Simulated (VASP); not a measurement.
Energy against volume of IrO₂ (rutile). Computed with SCAN meta-GGA, VASP's PBE PAW potentials (set 64) (plane waves; VASP). Run with 520 eV cut-off, 7×7×10 Γ-centred mesh, first-order Methfessel-Paxton smearing of 0.10 eV, potentials Ir O.

Shape and ions are relaxed at each volume.

| V (Å³/atom) | E (eV/atom) |
|---|---|
| 10.275 | -28.79215 |
| 10.593 | -28.80211 |
| 10.911 | -28.79441 |
| 11.229 | -28.77180 |

Fit these four points and predict the energy of the run at 9.958 Å³/atom.

A cubic in V^(−2/3), the third-order Birch-Murnaghan form, passes through the four points with V0 = 10.60 Å³/atom and B0 = 294 GPa, and gives -28.7613 eV/atom there. The run gave -28.7614 eV/atom, -0.1 meV/atom from the fit; all five points give B0 = 294 GPa.

The compound is IrO2 in the rutile structure. It was relaxed first.
